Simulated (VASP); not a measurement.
Data:

```yaml
crystal:
  lattice:
    - [0.00000, 2.23929, 2.23929]
    - [2.23929, 0.00000, 2.23929]
    - [2.23929, 2.23929, 0.00000]
  atoms:
    - { symbol: Ta, position: [0.00558, 0.99442, 0.00558] }
    - { symbol: C, position: [0.50000, 0.50000, 0.50000] }
```

Calculation: PBE GGA, VASP's PBE PAW potentials (set 64) (plane waves; VASP). Run with 600 eV cut-off, 14×14×14 Γ-centred mesh, first-order Methfessel-Paxton smearing of 0.10 eV, potentials Ta_pv C.

Question: Which forces act on the atoms, in eV/Å?

Answer: 
```json
[
 {"atom": "Ta1", "Fx": "0.000", "Fy": "-0.297", "Fz": "0.000"},
 {"atom": "C2", "Fx": "0.000", "Fy": "0.297", "Fz": "0.000"}
]
```

Question: Give the stress tensor in GPa (positive for a compressed cell).

Answer: 
```
-0.05   0.00   0.00
 0.00   0.18   0.00
 0.00   0.00  -0.05
```
The pressure is its mean diagonal, 0.03 GPa.

The compound is TaC in the rock salt structure. This cell was strained or had an atom moved on purpose. The electron count is odd and the run is not spin-polarised, which forces a metal.
